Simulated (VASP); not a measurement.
# Si (P1) in VASP: further runs

Si is run at these levels: PBE; tasks: single point.

Everything below comes from runs of VASP 6.6.1. Logs are shortened: lines on timing, memory, paths and dates and some standing lists are left out, and cuts for length are marked.

**1. The cell of the first run**

The typed cell holds 16 atoms: a = 7.927 Å, b = 7.927 Å, c = 7.927 Å, α = 60.00°, β = 60.00°, γ = 60.00°.

**2. Single point, PBE**

Input file INCAR:

```
ALGO     = Normal         # electronic algorithm
EDIFF    = 1E-6           # SCF threshold, eV
ENCUT    = 520            # plane-wave cutoff, eV
GGA      = PE             # functional
ISIF     = 2              # what is computed and relaxed
ISMEAR   = -1             # smearing method
LASPH    = T              # aspherical terms in the spheres
LCHARG   = T              # write CHGCAR
LELF     = T              # ELF
LREAL    = Auto         
LVHAR    = T            
LWAVE    = F              # write WAVECAR
NBANDS   = 46             # bands
NELM     = 100            # most SCF steps
PREC     = Accurate       # precision mode
SIGMA    = 0.3            # smearing width, eV
```

Input file KPOINTS:

```
k-points
0
Gamma
  2 2 2
```

Input file POSCAR:

```
Si
1.0
    0.0000000000      5.6052810000      5.6052810000
    5.6052810000      0.0000000000      5.6052810000
    5.6052810000      5.6052810000      0.0000000000
Si
16
Direct
   -0.0263769113      0.0590246947     -0.0363853302
    0.0671331196      0.1299845628      0.1780999026
   -0.1272995948      0.0290886398      0.5353612067
    0.1745853598      0.1282005309      0.5820225605
   -0.0704246585      0.5164326284      0.0396857892
    0.1264343393      0.6725086575      0.0274205700
    0.0938222366      0.5131054090      0.3713819164
    0.1148559724      0.6024675659      0.6055539410
    0.5814784308      0.0231478136     -0.1312779859
    0.6063299949      0.1772703277      0.0518350463
    0.6269088026      0.1378699837      0.3736119563
    0.2783981749      0.2395241202      0.7433525634
    0.4918219087      0.5539597390     -0.0974259810
    0.5865272410      0.6613673784      0.0645908742
    0.4676482767      0.5536564536      0.4294343138
    0.7254854841      0.5792305506      0.5109734909
```

Potentials or basis: VASP PAW PBE potentials, release 64 (Si).

Launch:

```console
$ cat potpaw_PBE.64/Si/POTCAR > POTCAR
$ mpirun -np 1 vasp_std > vasp.out
```

OUTCAR:

```text
EDIFF = 1E-6
   ENCUT = 520
   GGA = PE
   ISIF = 2
   ISMEAR = -1
   LASPH = T
   LREAL = Auto
   NELM = 100
   PREC = Accurate

 ion  position               nearest neighbor table
   1  0.974  0.059  0.964-  10 2.39   4 2.53   2 2.53   6 2.54  12 2.77  11 3.14
   2  0.067  0.130  0.178-   3 2.37   5 2.50   1 2.53  12 2.85  11 3.01
   3  0.873  0.029  0.535-   2 2.37  11 2.43   9 2.49   8 2.85   4 3.09
   4  0.175  0.128  0.582-  12 2.45   1 2.53   7 2.56   3 3.09  11 3.13
   5  0.930  0.516  0.040-  14 2.31   6 2.37   2 2.50   8 2.84
   6  0.126  0.673  0.027-   7 2.30  13 2.37   5 2.37   1 2.54
   7  0.094  0.513  0.371-   6 2.30   8 2.39  16 2.42   4 2.56
   8  0.115  0.602  0.606-  15 2.34  12 2.39   7 2.39   5 2.84   3 2.85
   9  0.581  0.023  0.869-  10 2.44  14 2.48   3 2.49  12 2.50
  10  0.606  0.177  0.052-   1 2.39   9 2.44  13 2.44  11 2.49
  11  0.627  0.138  0.374-   3 2.43  10 2.49  12 2.99   2 3.01  15 3.06   4 3.13   1 3.14
  12  0.278  0.240  0.743-   8 2.39   4 2.45   9 2.50   1 2.77   2 2.85  15 2.91  11 2.99
  13  0.492  0.554  0.903-   6 2.37  14 2.37  10 2.44  16 2.67
  14  0.587  0.661  0.065-   5 2.31  15 2.36  13 2.37   9 2.48
  15  0.468  0.554  0.429-   8 2.34  14 2.36  16 2.55  12 2.91  11 3.06
  16  0.725  0.579  0.511-   7 2.42  15 2.55  13 2.67

  LATTYP: Found a face centered cubic cell.
 ALAT       =    11.2105620000

  Lattice vectors:

 A1 = (   0.0000000000,   5.6052810000,   5.6052810000)
 A2 = (   5.6052810000,   0.0000000000,   5.6052810000)
 A3 = (   5.6052810000,   5.6052810000,   0.0000000000)

Analysis of symmetry for initial positions (statically):
=====================================================================
 Subroutine PRICEL returns:
 Original cell was already a primitive cell.

 Routine SETGRP: Setting up the symmetry group for a
 face centered cubic supercell.

 Subroutine GETGRP returns: Found  1 space group operations
 (whereof  1 operations were pure point group operations)
 out of a pool of 48 trial point group operations.

The static configuration has the point symmetry C_1 .

Analysis of symmetry for dynamics (positions and initial velocities):
=====================================================================
 Subroutine PRICEL returns:
 Original cell was already a primitive cell.

 Routine SETGRP: Setting up the symmetry group for a
 face centered cubic supercell.

 Subroutine GETGRP returns: Found  1 space group operations
 (whereof  1 operations were pure point group operations)
 out of a pool of 48 trial point group operations.

[... 117 lines left out ...]
   ISIF   =      2    stress and relaxation
   ISYM   =      2    0-nonsym 1-usesym 2-fastsym
   POTIM  = 0.5000    time-step for ionic-motion
   TEBEG  =    0.0;   TEEND  =   0.0 temperature during run
   PSTRESS=    0.0 pullay stress
   NELECT =      64.0000    total number of electrons
   NUPDOWN=      -1.0000    fix difference up-down
   EMIN   =  10.00;   EMAX   =-10.00  energy-range for DOS
   EFERMI =   0.00;   METHOD = LEGACY
   ISMEAR =    -1;   SIGMA  =   0.30  broadening in eV -4-tet -1-fermi 0-gaus
   EFERMI_NEDOS =   21; number of points for ismear=-14 and -15
   IALGO  =     38    algorithm
   IMIX   =      4    mixing-type and parameters
     AMIX     =   0.40;   BMIX     =  1.00
     AMIX_MAG =   1.60;   BMIX_MAG =  1.00
  volume/ion in A,a.u.               =      22.01       148.56
  Fermi-wavevector in a.u.,A,eV,Ry     =   0.927244  1.752237 11.698040  0.859782
  Thomas-Fermi vector in A             =   2.053293
   LORBIT       =      0    0 simple, 1 ext, 2 COOP (PROOUT), +10 PAW based schemes
   GGA     = PE    functional components
   LHFCALC =     F    Hartree Fock is set to
   AEXX    =    0.0000 exact exchange contribution
   IVDW    =     0    specifies the selected vdW correction
   LEPSILON=     F    determine dielectric tensor
   LRPA    =     F    only Hartree local field effects (RPA)
 non-spin polarized calculation
  energy-cutoff  :      520.00
  volume of cell :      352.23
 maximum number of plane-waves:      9528
 NGX is ok and might be reduce to    60
   NGX = 29   NGY = 29   NGZ = 29

 number of electron      64.0000000 magnetization

 Free energy of the ion-electron system (eV)
  ---------------------------------------------------
  ext. energy  EPLUGINS =         0.00000000
  ---------------------------------------------------
  free energy    TOTEN  =       -78.55861691 eV

  energy without entropy =      -76.48797368  energy(sigma->0) =      -77.52329529

 E-fermi :   5.1330     XC(G=0):  -9.1644

 val. band max:        5.1219192103   @ k =   0.0000   0.0000   0.0000
 cond. band min:       5.1523817585   @ k =   0.0000   0.0000   0.0000
 fundamental gap:      0.0304625482
 Fermi energy:         5.1329770263

 k-point     1 :       0.0000    0.0000    0.0000
  band No.  band energies     occupation
      1      -6.6988      2.00000
      2      -4.7116      2.00000
      3      -4.6848      2.00000
      4      -4.3829      2.00000
      5      -3.8591      2.00000
      6      -3.5963      2.00000
[... 365 lines left out ...]
     43       8.1242      0.00009
     44       8.3566      0.00004
 [bands above 44 left out]

------------------------ aborting loop because EDIFF is reached ----------------------------------------

  FORCE on cell =-STRESS in cart. coord.  units (eV):
  Direction    XX          YY          ZZ          XY          YZ          ZX
  --------------------------------------------------------------------------------------
  -------------------------------------------------------------------------------------
  Total      -11.9763488    -10.2026582    -11.5065484      0.4434180      0.1118407     -2.8550891
  in kB      -54.4769587    -46.4089515    -52.3399721      2.0169807      0.5087313    -12.9869774
  external PRESSURE =     -51.0752941 kB  Pullay stress =       0.0000000 kB

 VOLUME and BASIS-vectors are now :
 -----------------------------------------------------------------------------
  energy-cutoff  :      520.00
  volume of cell :      352.23
      direct lattice vectors                 reciprocal lattice vectors
     0.000000000  5.605281000  5.605281000    -0.089201594  0.089201594  0.089201594
     5.605281000  0.000000000  5.605281000     0.089201594 -0.089201594  0.089201594
     5.605281000  5.605281000  0.000000000     0.089201594  0.089201594 -0.089201594

 POSITION                                       TOTAL-FORCE (eV/Angst)
 -----------------------------------------------------------------------------------
      5.73218     10.85876      5.78828        -0.434517      0.569080     -0.139620
      1.72690      1.37460      1.10490        -0.216566     -1.233958      0.487839
      3.16390      7.89258      5.05478        -0.147886      0.818189     -0.634967
      3.98100      4.24100      1.69720         0.141688     -0.300410      0.263071
      3.11720      5.43298      8.10528        -1.224393      0.470754      0.244723
      3.92330      0.86240      4.47830         0.547471     -0.730917      0.651400
[... 8 lines left out ...]
      5.51050      5.02840      5.72470        -0.625090      0.828406      0.479243
      6.11090      6.93070      7.31330         0.762549     -0.469477     -1.169799
 -----------------------------------------------------------------------------------
    total drift:                                0.003846     -0.006760      0.002033

  FREE ENERGIE OF THE ION-ELECTRON SYSTEM (eV)
  ---------------------------------------------------
  free  energy   TOTEN  =       -78.5586169098 eV

  energy  without entropy=      -76.4879736774  energy(sigma->0) =      -77.52329529
```

OSZICAR:

```text
N       E                     dE             d eps       ncg     rms          rms(c)
DAV:   1     0.150097214496E+03    0.15010E+03   -0.23544E+04   736   0.113E+03
DAV:   2    -0.653587154354E+02   -0.21546E+03   -0.20221E+03   884   0.164E+02
DAV:   3    -0.794276067040E+02   -0.14069E+02   -0.13571E+02   944   0.365E+01
DAV:   4    -0.797726867542E+02   -0.34508E+00   -0.34286E+00   904   0.683E+00
DAV:   5    -0.797833795168E+02   -0.10693E-01   -0.10682E-01   940   0.117E+00    0.111E+01
DAV:   6    -0.787865213514E+02    0.99686E+00   -0.14137E+00   872   0.366E+00    0.640E+00
DAV:   7    -0.785613452447E+02    0.22518E+00   -0.96975E-01   912   0.289E+00    0.164E+00
DAV:   8    -0.785575979906E+02    0.37473E-02   -0.10149E-01   864   0.110E+00    0.632E-01
DAV:   9    -0.785580446940E+02   -0.44670E-03   -0.98232E-03   912   0.343E-01    0.286E-01
DAV:  10    -0.785584085261E+02   -0.36383E-03   -0.15021E-03   848   0.131E-01    0.115E-01
DAV:  11    -0.785585934478E+02   -0.18492E-03   -0.28908E-04   856   0.645E-02    0.342E-02
DAV:  12    -0.785586089346E+02   -0.15487E-04   -0.32914E-05   912   0.207E-02    0.169E-02
DAV:  13    -0.785586167903E+02   -0.78556E-05   -0.15135E-05   840   0.136E-02    0.437E-03
DAV:  14    -0.785586169098E+02   -0.11952E-06   -0.83480E-07   536   0.327E-03
   1 F= -.78558617E+02 E0= -.77523295E+02  d E =-.207064E+01
```

stdout:

```text
POSCAR found type information on POSCAR Si
 POSCAR found :  1 types and      16 ions
 scaLAPACK will be used
 LDA part: xc-table for (Slater+PW92), standard interpolation
 POSCAR, INCAR and KPOINTS ok, starting setup
 FFT: planning ... GRIDC
 FFT: planning ... GRID_SOFT
 FFT: planning ... GRID
 WAVECAR not read
 entering main loop
```

Run time: 2.8 min. Hardware: 1 thread of Intel Xeon Platinum 8259CL at 2.50GHz (Skylake/Cascade Lake), shared host; peak memory 0.47 GiB.

What came out:

| Property | Result |
| --- | --- |
| Free energy | -78.5586 eV |
| Pressure | -5.1 GPa |
| Largest force | 1.727 eV/Å |
| Band gap on the k mesh | zero (band 32 reaches 5.32 eV, above the bottom of band 33 at 4.91 eV) |

Forces in eV/Å, atoms in the order of the input:
```
Si  -0.435  0.569 -0.140
Si  -0.217 -1.234  0.488
Si  -0.148  0.818 -0.635
Si   0.142 -0.300  0.263
Si  -1.224  0.471  0.245
Si   0.547 -0.731  0.651
Si   0.634  0.671 -1.460
Si   1.195 -0.519  0.336
Si   0.175 -0.255 -0.416
Si   0.128  0.042  0.549
Si   0.612 -0.249 -0.177
Si  -0.631  0.860  0.026
Si  -1.399  0.122  0.471
Si   0.482 -0.623  0.489
Si  -0.625  0.828  0.479
Si   0.763 -0.469 -1.170
```

Stress tensor (GPa, compression positive):
```
-5.45  0.20 -1.30
 0.20 -4.64  0.05
-1.30  0.05 -5.23
```

Caveat: the k points lie up to 0.49 Å⁻¹ apart; forces of over 1 eV/Å act on the atoms, so gaps and moduli don't describe the material at rest.

**3. Single point, PBE**

Input file INCAR:

```
  PREC = Accurate
  ENCUT = 520
  EDIFF = 1E-6
  ISMEAR = -1
  SIGMA = 0.3
  LREAL = Auto
  LASPH = True
  NELM = 100
  ALGO = Normal
  ISIF = 2
  LWAVE = False
  LCHARG = False
  GGA = PE
  NBANDS = 46
```

Input file KPOINTS:

```
regular mesh
0
Gamma
  2 2 2
```

Input file POSCAR:

```
Si
1.0
    0.0000000000      5.6052810000      5.6052810000
    5.6052810000      0.0000000000      5.6052810000
    5.6052810000      5.6052810000      0.0000000000
Si
16
Direct
   -0.0446899986      0.0594796229     -0.0229426500
    0.0809593667      0.1456483627      0.1370314887
   -0.0386242902      0.0037643073      0.5260217998
    0.1750938089      0.1508488156      0.5379837336
   -0.0368313382      0.5272795423     -0.0185450114
    0.1203864713      0.6764335276      0.0464205095
    0.0185271711      0.5325067557      0.4159024320
    0.1162118367      0.6173642321      0.6110309189
    0.5778300856      0.0780692351     -0.1548004462
    0.5918079754      0.2220673683      0.0641270259
    0.6149468689      0.1590553623      0.4136010309
    0.2894234919      0.2180800570      0.7445657051
    0.4898862341      0.5782493331     -0.1056057671
    0.6054914999      0.7069850735      0.0251816100
    0.5016340840      0.4798688951      0.4290953478
    0.6607608075      0.5894530533      0.5229265045
```

Potentials or basis: VASP PAW PBE potentials, release 64 (Si).

Launch:

```console
$ cat potpaw_PBE.64/Si/POTCAR > POTCAR
$ mpirun -np 1 vasp_std > vasp.out
```

Run time: 2.8 min. Hardware: 1 thread of Intel Xeon Platinum 8259CL at 2.50GHz (Skylake/Cascade Lake), shared host; peak memory 0.47 GiB.

It converged, with:

- Free energy: -79.6935 eV
- Pressure: -5.6 GPa
- Largest force: 2.112 eV/Å
- Band gap on the k mesh: zero (band 32 reaches 5.23 eV, above the bottom of band 33 at 5.20 eV)

Forces on the atoms (eV/Å):
```
Si  -0.856  0.403  0.403
Si   0.392 -0.662 -0.079
Si  -0.013 -0.322 -0.144
Si   0.808  0.086 -0.216
Si  -0.244  0.402  0.026
Si   0.555 -0.442 -0.044
Si   0.003  0.466 -0.287
Si  -0.610 -0.506  0.280
Si  -0.260  1.049 -0.077
Si  -0.494  0.246 -0.380
Si  -1.074  0.340 -0.400
Si  -0.231 -0.309 -0.208
Si  -0.226 -0.330  0.570
Si   0.361  0.146 -0.334
Si   1.116 -1.266  1.270
Si   0.772  0.698 -0.380
```

Stress tensor (GPa, compression positive):
```
-6.25 -1.27  0.90
-1.27 -5.19 -0.08
 0.90 -0.08 -5.31
```

Levels at points of the mesh, in eV from the Fermi level:
```tsv
k point	band 28	band 29	band 30	band 31	band 32	band 33	band 34	band 35	band 36	band 37
(0.00, 0.00, 0.00)	-1.02	-0.65	-0.55	-0.47	-0.13	0.09	0.22	0.44	0.63	0.74
(0.50, 0.00, 0.00)	-1.29	-1.14	-0.89	-0.65	0.01	0.12	0.40	0.80	0.95	1.31
(0.00, 0.50, 0.00)	-1.19	-0.93	-0.91	-0.63	-0.21	0.15	0.28	0.62	0.83	1.10
(0.00, 0.00, 0.50)	-1.49	-1.16	-0.79	-0.70	0.12	0.26	0.59	0.81	0.98	1.24
(0.50, 0.50, 0.50)	-1.64	-1.42	-0.56	-0.33	-0.20	0.32	0.51	0.66	1.03	1.40
(0.50, 0.50, 0.00)	-1.53	-1.45	-1.02	-0.45	-0.19	0.13	0.44	1.00	1.34	1.47
(0.00, 0.50, 0.50)	-1.75	-1.43	-0.93	-0.34	-0.09	0.16	0.51	0.73	1.51	1.56
(0.50, 0.00, 0.50)	-1.63	-1.46	-0.83	-0.69	-0.01	0.33	0.46	1.15	1.40	1.53
```

Caveat: the k points lie up to 0.49 Å⁻¹ apart; forces of over 1 eV/Å act on the atoms, so gaps and moduli don't describe the material at rest.
